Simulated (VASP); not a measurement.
Calculation: PBEsol GGA, VASP's PBE PAW potentials (set 64) (plane waves; VASP 6.6.1).

The input files of a VASP run:

**KPOINTS**
```
Automatic mesh
0
Gamma
8 8 8
0 0 0
```

INCAR:
```
! general
SYSTEM  = Li2Se
PREC    = Accurate
ENCUT   = 520   ! plane-wave cut-off (eV)
LREAL   = F
LASPH   = T
NBANDS  = 30

! electronic loop
EDIFF   = 1E-7
NELM    = 100   ! most electronic steps
ALGO    = Normal
LMAXMIX = 4   ! l cut-off of mixed one-centre charges

! smearing
ISMEAR  = 0
SIGMA   = 0.01   ! width (eV)

! functional
GGA     = PS   ! PBEsol

! output
LWAVE   = F
LCHARG  = F
NEDOS   = 1001   ! DOS grid

! other
LOPTICS = T
CSHIFT  = 0.1
```

**POSCAR**
```
Li2Se
2.9789830
  0.0000000000   0.9999998658   0.9999998658
  0.9999998658   0.0000000000   0.9999998658
  0.9999998658   0.9999998658   0.0000000000
Li Se
2 1
Cartesian
  0.4999999329   0.4999999329   0.4999999329
  1.4999997986   1.4999997986   1.4999997986
  1.9999997315   1.9999997315   1.9999997315
```

POTCAR, in this order: Li_sv Se (PBE.64 set). Program: vasp_std.

The run wrote:

OSZICAR:
```
       N       E                     dE             d eps       ncg     rms          rms(c)
DAV:   1     0.610403749645E+02    0.61040E+02   -0.44206E+03  1740   0.395E+02
DAV:   2    -0.508343182476E+01   -0.66124E+02   -0.61827E+02  2142   0.116E+02
DAV:   3    -0.115842201583E+02   -0.65008E+01   -0.63655E+01  3104   0.256E+01
DAV:   4    -0.117646907900E+02   -0.18047E+00   -0.18023E+00  2160   0.405E+00
DAV:   5    -0.117662844070E+02   -0.15936E-02   -0.15936E-02  2266   0.337E-01    0.276E+00
DAV:   6    -0.115815198878E+02    0.18476E+00   -0.11075E-01  2120   0.810E-01    0.164E+00
DAV:   7    -0.115570202624E+02    0.24500E-01   -0.58118E-02  2484   0.611E-01    0.681E-01
DAV:   8    -0.115596747550E+02   -0.26545E-02   -0.69759E-03  2170   0.258E-01    0.232E-01
DAV:   9    -0.115595306741E+02    0.14408E-03   -0.33999E-04  2138   0.553E-02    0.722E-02
DAV:  10    -0.115596651649E+02   -0.13449E-03   -0.14435E-04  1998   0.315E-02    0.230E-02
DAV:  11    -0.115596680203E+02   -0.28555E-05   -0.77409E-06  2286   0.100E-02    0.144E-02
DAV:  12    -0.115596674544E+02    0.56593E-06   -0.18937E-06  1982   0.464E-03    0.255E-03
DAV:  13    -0.115596675732E+02   -0.11874E-06   -0.12483E-07  2370   0.104E-03    0.148E-03
DAV:  14    -0.115596676131E+02   -0.39950E-07   -0.29946E-09  1234   0.222E-04
   1 F= -.11559668E+02 E0= -.11559668E+02  d E =-.212014E-44
 imaginary and real dielectric function
```

### OUTCAR
```
------------------------ aborting loop because EDIFF is reached ----------------------------------------
  FORCE on cell =-STRESS in cart. coord.  units (eV):
  Direction    XX          YY          ZZ          XY          YZ          ZX
  --------------------------------------------------------------------------------------
  Total       -0.0622650     -0.0622650     -0.0622650      0.0000000     -0.0000000      0.0000000
  in kB       -1.8867765     -1.8867765     -1.8867765      0.0000000     -0.0000000      0.0000000
  external PRESSURE =      -1.8867765 kB  Pullay stress =       0.0000000 kB
  volume of cell :       52.87
      direct lattice vectors                 reciprocal lattice vectors
     0.000000000  2.978982600  2.978982600    -0.167842538  0.167842538  0.167842538
     2.978982600  0.000000000  2.978982600     0.167842538 -0.167842538  0.167842538
     2.978982600  2.978982600  0.000000000     0.167842538  0.167842538 -0.167842538
 POSITION                                       TOTAL-FORCE (eV/Angst)
 -----------------------------------------------------------------------------------
      1.48949      1.48949      1.48949        -0.000000     -0.000000     -0.000000
      4.46847      4.46847      4.46847         0.000000      0.000000      0.000000
      0.00000      0.00000      0.00000         0.000000      0.000000      0.000000
 -----------------------------------------------------------------------------------
    total drift:                                0.000000     -0.000000      0.000000
  FREE ENERGIE OF THE ION-ELECTRON SYSTEM (eV)
  ---------------------------------------------------
  free  energy   TOTEN  =       -11.5596676131 eV

  energy  without entropy=      -11.5596676131  energy(sigma->0) =      -11.55966761

 plasma frequency squared (from intraband transitions) (eV^2)
  --------------------------------------------------------------------------------------
       0.000       0.000       0.000
       0.000       0.000       0.000
       0.000       0.000       0.000

 plasma frequency squared (from interband transitions, int dw w eps(2)(w)) (eV^2)
  --------------------------------------------------------------------------------------
     243.025       0.000       0.000      -0.000       0.000      -0.000
       0.000       0.000     243.025       0.000      -0.000       0.000
       0.000       0.000      -0.000      -0.000     243.025       0.000
```
(Selected blocks of OUTCAR.)

The compound is Li2Se in the antifluorite structure. It was relaxed first.
